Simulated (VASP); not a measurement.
Write the native input for VASP 6.6.1 that does the following.

* Task: density of states
* Functional: PBE
* Dispersion: TS-HI
* Potentials or basis: VASP PAW PBE potentials, release 54 (Zn, P)
* Cutoff: 520 eV
* k mesh: 8 × 8 × 8
* Occupations: gaussian, width 0.05 eV
* Spin: no spin polarisation
* k mesh for the DOS: 12 × 12 × 12
* Further INCAR settings: ALGO = Normal; EDIFF = 1e-07; NBANDS = 16

Crystal: ZnP.

```
Zn P
1.0
     3.41939    0.00000    0.00000
     0.00000    3.41939    0.00000
     0.00000    0.00000    3.41939
Zn P
1 1
Direct
  0.00000 0.00000 0.00000
  0.50000 0.50000 0.50000
```

The cell was built by a generator and needn't be a form met in nature.

The input as run:

POSCAR

```
ZnP
3.4194
    0.999995660057      0.000000000000      0.000000000000
    0.000000000000      0.999995660057      0.000000000000
    0.000000000000      0.000000000000      0.999995660057
Zn P
1 1
Direct
    0.0000000000      0.0000000000      0.0000000000
    0.5000000000      0.5000000000      0.5000000000
```

INCAR.step1

```
SYSTEM = ZnP
PREC = Accurate
ENCUT = 520
EDIFF = 1E-7
ISMEAR = 0
SIGMA = 0.05
LREAL = .False.
LASPH = .True.
NELM = 60
ALGO = Normal
ISIF = 2
LWAVE = .False.
LCHARG = .True.
GGA = PE
IVDW = 21
NBANDS = 16
```

KPOINTS.step1

```
regular mesh
0
Gamma
  8 8 8
  0 0 0
```

INCAR.step2

```
SYSTEM = ZnP
PREC = Accurate
ENCUT = 520
EDIFF = 1E-7
ISMEAR = -5
SIGMA = 0.05
LREAL = .False.
LASPH = .True.
NELM = 60
ALGO = Normal
ISIF = 2
LWAVE = .False.
LCHARG = .False.
GGA = PE
IVDW = 21
LORBIT = 11
NBANDS = 16
NEDOS = 1001
ICHARG = 11
```

KPOINTS.step2

```
regular mesh
0
Gamma
  12 12 12
  0 0 0
```

Potentials or basis: VASP PAW PBE potentials, release 54 (Zn, P).

Run with:

```bash
$ cat potpaw_PBE.54/Zn/POTCAR potpaw_PBE.54/P/POTCAR > POTCAR
$ cp INCAR.step1 INCAR
$ cp KPOINTS.step1 KPOINTS
$ mpirun -np 1 vasp_std > vasp.out
$ cp INCAR.step2 INCAR
$ cp KPOINTS.step2 KPOINTS
$ mpirun -np 1 vasp_std > vasp.out
```

It gave:

```yaml
Valence_electrons_inside_the_program's_atomic_spheres: Zn 10.52; P 2.33
Hirshfeld_charges: Zn +0.17; P -0.17 e
Dispersion_energy_per_atom: -0.211 eV
```

It took 97 s on 1 thread of Intel(R) Xeon(R) 6975P-C (Granite Rapids), with other jobs on the host, peak memory 0.18 GiB.
